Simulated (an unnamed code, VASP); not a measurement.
# CoTe (NiAs prototype): VASP beside the unnamed code, part 2 of 2

Aim: how closely do two programs agree when they are given the same cell, functional and k mesh? The cell is invented: As first built, before any earlier steps moved the atoms or strained the cell (in the runner's words): NiAs prototype, lattice guessed from radii. It may not be a known or stable phase. The cell is taken from a series of runs on this material, whose earlier steps may have relaxed, scaled, displaced or heated it; both programs get it as it stands.

VASP 6.6.1 and the unnamed code.

So far: The starting structure; the unnamed code: single point, PBE0.

## 3. VASP: single point, PBE0

Level of this step: PBE0, spin-polarised from a ferromagnetic start; plane waves and PAW (Co, Te); invented cell (VASP).

The same cell, functional, mesh and smearing now go to VASP, with its own data sets.

Lines of VASP's logs that name or quote its potential files are left out.

The run reads the wave functions of an earlier VASP run, which isn't shown here.

INCAR

```
SYSTEM = CoTe
PREC = Accurate
ENCUT = 400
EDIFF = 1E-06
NELM = 100
ISMEAR = -1
SIGMA = 0.05
LREAL = .FALSE.
ALGO = Normal
LHFCALC = .TRUE.
AEXX = 0.25
GGA = PE
LASPH = .TRUE.
NBANDS = 25
ISPIN = 2
MAGMOM = 1.68 1.68 -0.24 -0.24
LMAXMIX = 4
PRECFOCK = Fast
LORBIT = 11
LWAVE = .FALSE.
LCHARG = .FALSE.
KPAR = 8
NCORE = 2
ISIF = 2
```

POSCAR

```
CoTe
1.0
    4.1610635230      0.0000000000      0.0000000000
   -2.0805317610      3.6035867180      0.0000000000
    0.0000000000      0.0000000000      5.2713965510
Co Te
2 2
Direct
    0.0000000000      0.0000000000      0.0000000000
    0.0000000000      0.0000000000      0.5000000000
    0.3333333330      0.6666666670      0.2500000000
    0.6666666670      0.3333333330      0.7500000000
```

KPOINTS

```
Automatic mesh
0
Gamma
5 5 3
0 0 0
```

PAW data sets: Co and Te (PBE family, release 64).

Launch:

```console
$ mpirun -np 16 vasp_std
```

Numbers of over 12 decimals in the logs are rounded to 6 here.

Log:

```text
[banner, memory and clock lines left out]
running   16 mpi-ranks, on    1 nodes
 distrk:  each k-point on    2 cores,    8 groups
 distr:  one band on    2 cores,    1 groups

 POSCAR found type information on POSCAR CoTe
 POSCAR found :  2 types and       4 ions
 LDA part: xc-table for (Slater+PW92), standard interpolation
 found WAVECAR, reading the header
 POSCAR, INCAR and KPOINTS ok, starting setup
 FFT: planning ... GRIDC
 FFT: planning ... GRID_SOFT
 FFT: planning ... GRID
 reading WAVECAR
 the WAVECAR file was read successfully
 initial charge from wavefunction
 entering main loop
       N       E                     dE             d eps       ncg     rms          rms(c)
DAV:   1    -0.281339917958E+02   -0.28134E+02   -0.36593E+00  1486   0.210E+01    0.146E+01
DAV:   2    -0.291869138054E+02   -0.10529E+01   -0.18332E+00  1177   0.154E+01    0.115E+01
DAV:   3    -0.300204445680E+02   -0.83353E+00   -0.13020E+00  1300   0.204E+01    0.684E+00
DAV:   4    -0.301946364195E+02   -0.17419E+00   -0.28669E-01  1315   0.671E+00    0.435E+00
DAV:   5    -0.302356398623E+02   -0.41003E-01   -0.78417E-02  1400   0.305E+00    0.281E+00
DAV:   6    -0.302462607869E+02   -0.10621E-01   -0.24420E-02  1503   0.204E+00    0.167E+00
DAV:   7    -0.302524193218E+02   -0.61585E-02   -0.17410E-02  1487   0.116E+00    0.105E+00
DAV:   8    -0.302557872517E+02   -0.33679E-02   -0.83817E-03  1518   0.856E-01    0.709E-01
DAV:   9    -0.302600027073E+02   -0.42155E-02   -0.37998E-03  1489   0.715E-01    0.497E-01
DAV:  10    -0.302635707834E+02   -0.35681E-02   -0.18831E-03  1515   0.599E-01    0.315E-01
DAV:  11    -0.302649288614E+02   -0.13581E-02   -0.91899E-04  1526   0.400E-01    0.276E-01
DAV:  12    -0.302692031846E+02   -0.42743E-02   -0.67869E-04  1366   0.431E-01    0.270E-01
DAV:  13    -0.302722502282E+02   -0.30470E-02   -0.88261E-04  1369   0.484E-01    0.183E-01
DAV:  14    -0.302726500922E+02   -0.39986E-03   -0.34801E-04  1469   0.231E-01    0.160E-01
DAV:  15    -0.302737115489E+02   -0.10615E-02   -0.15163E-04  1269   0.201E-01    0.278E-01
DAV:  16    -0.302776830621E+02   -0.39715E-02   -0.41848E-04  1270   0.359E-01    0.310E-01
DAV:  17    -0.302796544730E+02   -0.19714E-02   -0.46446E-04  1368   0.315E-01    0.180E-01
DAV:  18    -0.302796812170E+02   -0.26744E-04   -0.15594E-04  1291   0.165E-01    0.101E-01
DAV:  19    -0.302796780913E+02    0.31257E-05   -0.27047E-05  1402   0.645E-02    0.675E-02
DAV:  20    -0.302796761670E+02    0.19243E-05   -0.78356E-06  1300   0.386E-02    0.418E-02
DAV:  21    -0.302796763144E+02   -0.14740E-06   -0.37476E-06   658   0.231E-02
   1 F= -.30279676E+02 E0= -.30278000E+02  d E =-.335300E-02  mag=     2.5357
```

Hardware: 16 MPI ranks of AMD EPYC 7R43 (Zen 3), shared host.

From OUTCAR (step 3):

```text
ion  position               nearest neighbor table
   1  0.000  0.000  0.000-   2 2.64   2 2.64   4 2.74   3 2.74   4 2.74   3 2.74   4 2.74   3 2.74

  LATTYP: Found a hexagonal cell.
 ALAT       =     4.1610635230
 C/A-ratio  =     1.2668387593

 Subroutine GETGRP returns: Found 24 space group operations
 (whereof 12 operations were pure point group operations)

The static configuration has the point symmetry D_3d.
 The point group associated with its full space group is D_6h.

 Found     10 irreducible k-points:

   k-points           NKPTS =     10   k-points in BZ     NKDIM =     75   number of bands    NBANDS=     25

   dimension x,y,z NGX =    28 NGY =   28 NGZ =   36
   dimension x,y,z NGXF=    56 NGYF=   56 NGZF=   72

   ENCUT  =  400.0 eV  29.40 Ry    5.42 a.u.   6.79  6.79  8.60*2*pi/ulx,y,z

   NELECT =      30.0000    total number of electrons

 k-points in reciprocal lattice and weights: Automatic mesh
   0.00000000  0.00000000  0.00000000       0.013
   0.20000000  0.00000000  0.00000000       0.080
   0.40000000  0.00000000  0.00000000       0.080
   0.20000000  0.20000000  0.00000000       0.080
   0.40000000  0.20000000  0.00000000       0.080
   0.00000000  0.00000000  0.33333333       0.027
   0.20000000  0.00000000  0.33333333       0.160
   0.40000000  0.00000000  0.33333333       0.160
   0.20000000  0.20000000  0.33333333       0.160
   0.40000000  0.20000000  0.33333333       0.160

  exchange ACFDT corr.  =         0.00000000  see jH, gK, PRB 81, 115126

 average (electrostatic) potential at core
       1 -73.2045       2 -73.2045       3 -82.0653       4 -82.0653

 E-fermi :   8.1813

 spin component 1
 k-point     1 :       0.0000    0.0000    0.0000
  band No.  band energies     occupation
    ...
     11       5.0065      1.00000
     12       5.0065      1.00000
     13       6.6793      1.00000
     14       7.0497      1.00000
     15       7.0497      1.00000
     16       9.3570      0.00000
     17       9.3570      0.00000
     18      10.8269      0.00000
     19      11.1731      0.00000
     20      12.2029      0.00000
    ...

 k-point     2 :       0.2000    0.0000    0.0000
  band No.  band energies     occupation
    ...
     12       5.0358      1.00000
     13       5.1934      1.00000
     14       6.0293      1.00000
     15       6.4999      1.00000
     16       7.5617      1.00000
     17      10.0574      0.00000
     18      10.3130      0.00000
     19      12.7337      0.00000
     20      13.6805      0.00000
     21      14.9849      0.00000
    ...

 k-point     3 :       0.4000    0.0000    0.0000
  band No.  band energies     occupation
    ...
     12       4.7990      1.00000
     13       4.9004      1.00000
     14       5.0933      1.00000
     15       5.6144      1.00000
     16       5.6289      1.00000
     17       9.0048      0.00000
     18      10.6268      0.00000
     19      12.2186      0.00000
     20      13.5818      0.00000
     21      14.2970      0.00000
    ...

 k-point     4 :       0.2000    0.2000    0.0000
  band No.  band energies     occupation
    ...
     13       5.0854      1.00000
     14       5.1817      1.00000
     15       6.1527      1.00000
     16       7.8046      0.99947
     17       8.1769      0.52205
     18       9.0699      0.00000
     19      12.8904      0.00000
     20      13.6815      0.00000
     21      14.3961      0.00000
     22      15.6553      0.00000
    ...

 k-point     5 :       0.4000    0.2000    0.0000
  band No.  band energies     occupation
    ...
     13       4.8344      1.00000
     14       5.1738      1.00000
     15       5.4493      1.00000
     16       6.1642      1.00000
     17       7.4647      1.00000
     18       8.5538      0.00058
     19      12.2111      0.00000
     20      13.4979      0.00000
     21      15.9341      0.00000
     22      16.8992      0.00000
    ...

 k-point     6 :       0.0000    0.0000    0.3333
  band No.  band energies     occupation
    ...
     12       4.7261      1.00000
     13       6.1138      1.00000
     14       7.7307      0.99988
     15       7.8498      0.99868
     16       7.8498      0.99868
     17       9.1883      0.00000
     18       9.1883      0.00000
     19      12.3517      0.00000
     20      13.3238      0.00000
     21      14.1589      0.00000
    ...

  Total       -1.4015283     -1.4015283     -0.3448104     -0.0000000      0.0000000      0.0000000
  in kB      -28.4084429    -28.4084429     -6.9891749     -0.0000000      0.0000000      0.0000000
  external PRESSURE =     -21.2686869 kB  Pullay stress =       0.0000000 kB

  energy-cutoff  :      400.00
  volume of cell :       79.04
      direct lattice vectors                 reciprocal lattice vectors
     4.161063523  0.000000000  0.000000000     0.240323176  0.138750650  0.000000000
    -2.080531761  3.603586718  0.000000000     0.000000000  0.277501300  0.000000000
     0.000000000  0.000000000  5.271396551     0.000000000  0.000000000  0.189703049

 POSITION                                       TOTAL-FORCE (eV/Angst)
 -----------------------------------------------------------------------------------
      0.00000      0.00000      0.00000         0.000000      0.000000      0.000000
      0.00000      0.00000      2.63570        -0.000000      0.000000      0.000000
     -0.00000      2.40239      1.31785        -0.000000     -0.000000     -0.000000
      2.08053      1.20120      3.95355         0.000000      0.000000      0.000000
 -----------------------------------------------------------------------------------
    total drift:                                0.000000     -0.000000     -0.000000

  FREE ENERGIE OF THE ION-ELECTRON SYSTEM (eV)
  ---------------------------------------------------
  free  energy   TOTEN  =       -30.2796763144 eV

  energy  without entropy=      -30.2763233113  energy(sigma->0) =      -30.27799981

 total charge
# of ion       s       p       d       tot
------------------------------------------
    1        0.337   0.358   7.354   8.050
    2        0.337   0.358   7.354   8.050
    3        1.338   2.070   0.062   3.470
    4        1.338   2.070   0.062   3.470
--------------------------------------------------
tot          3.351   4.855  14.833  23.039

 magnetization (x)
# of ion       s       p       d       tot
------------------------------------------
    1        0.015   0.002   1.650   1.666
    2        0.015   0.002   1.650   1.666
    3        0.010  -0.293  -0.001  -0.284
    4        0.010  -0.293  -0.001  -0.284
--------------------------------------------------
tot          0.049  -0.582   3.297   2.764

[... 6 further parts left out ...]
```

The magnetic state follows from one typed start and may not be the lowest. The k-mesh is coarse for a metal.

## 4. Side by side

Known differences besides the potentials themselves: exact exchange at q = 0 is treated differently, which shows on coarse meshes; VASP keeps PBE cores, the unnamed code makes them for the functional; the data sets hold 66 valence electrons in the unnamed code (on its default PAW (the set named soft_2) files) and 30 in VASP; the cutoff is 420 eV in the unnamed code and 400 eV in VASP; VASP takes a coarser grid for exact exchange (PRECFOCK = Fast); site moments are counted in spheres of each program's own size. Total energies have different zeros and are not compared.

Compared:

| quantity | unnamed code | VASP | difference |
| --- | --- | --- | --- |
| total moment (μB) | 2.54 | 2.54 | 0.00 |
| moment on Co1 (μB) | 1.68 | 1.67 | +0.01 |
| moment on Co2 (μB) | 1.68 | 1.67 | +0.01 |
| moment on Te3 (μB) | -0.24 | -0.28 | +0.04 |
| moment on Te4 (μB) | -0.24 | -0.28 | +0.04 |

VASP's last cycles still show a density residual of 4e-03, so its state may not be settled.

## 5. Summary of results

```json
{
 "difference in total moment (single point, PBE0)": "-5.0e-5 μB"
}
```

In words: The difference in total moment is -5.0e-5 μB (single point, PBE0). The data sets hold unlike numbers of valence electrons (66 in the unnamed code and 30 in VASP), so part of the differences may come from the potentials. Such differences can come from data sets, numerical settings and the points named under the comparisons, not from the functional's error against experiment.

[Lines on the potential files, build, host, timing and source positions are cut from VASP's logs without a mark.]

[Logs are printed without paths, hosts, clocks, repeated set-up lines and the standing remarks that a program may print on its own settings, such as how far it seeks lower states.]

[Hosts, paths, dates, database ids (printed as entryN), source tags and the programs' standing remarks are cut or masked in the printed files.]

[VASP runs that did not converge can be left out without a line of their own.]
